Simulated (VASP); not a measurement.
Here is the system:

```
AlN
1.0
    5.01179     0.00000     0.00000
    0.00000     5.42171     0.00000
    0.00000     0.00000    24.48823
Al N
12 12
Cartesian
  0.00000   4.96990  16.15690
  2.50589   3.16266  16.15690
  0.00000   2.25905  14.59178
  2.50589   0.45181  14.59178
  0.00000   4.96990  13.02666
  2.50589   3.16266  13.02666
  0.00000   2.25905  11.46157
  2.50589   0.45181  11.46157
  0.00000   4.96990   9.89645
  2.50589   3.16266   9.89645
  0.00000   2.25905   8.33134
  2.50589   0.45181   8.33134
  1.91450   4.96990  16.15690
  4.42040   3.16266  16.15690
  1.91450   2.25905  14.59178
  4.42040   0.45181  14.59178
  1.91450   4.96990  13.02666
  4.42040   3.16266  13.02666
  1.91450   2.25905  11.46157
  4.42040   0.45181  11.46157
  1.91450   4.96990   9.89645
  4.42040   3.16266   9.89645
  1.91450   2.25905   8.33134
  4.42040   0.45181   8.33134
```

Level of theory: PBE GGA, VASP's PBE PAW potentials (set 64) (plane waves; VASP). Run with PREC = Normal, LREAL = Auto, EDIFF = 1E-5, 450 eV cut-off, 4×4×1 Γ-centred mesh, Gaussian smearing of 0.050 eV, potentials Al N.

**Question.** The ions are relaxed. Which structure does the run end with?

**Answer.** 
```
AlN
1.0
    5.01179     0.00000     0.00000
    0.00000     5.42171     0.00000
    0.00000     0.00000    24.48823
Al N
12 12
Direct
  0.01811   0.88543   0.65187
  0.51811   0.61457   0.65187
  0.99671   0.41431   0.59810
  0.49671   0.08569   0.59810
  0.99885   0.91558   0.53139
  0.49885   0.58442   0.53139
  0.99885   0.41558   0.46861
  0.49885   0.08442   0.46861
  0.99671   0.91431   0.40190
  0.49671   0.58569   0.40190
  0.01811   0.38543   0.34813
  0.51811   0.11457   0.34813
  0.37288   0.91754   0.65962
  0.87288   0.58246   0.65962
  0.37830   0.41673   0.59627
  0.87830   0.08327   0.59627
  0.38115   0.91866   0.53227
  0.88115   0.58134   0.53227
  0.38115   0.41866   0.46773
  0.88115   0.08134   0.46773
  0.37830   0.91673   0.40373
  0.87830   0.58327   0.40373
  0.37288   0.41754   0.34038
  0.87288   0.08246   0.34038
```

**Question.** How much energy does the relaxation gain?

**Answer.** The energy (σ→0) changes by -64.6 meV/atom, in 17 ionic steps.

The cell is a thin slab with vacuum, built from AlN (wurtzite): (110) face.
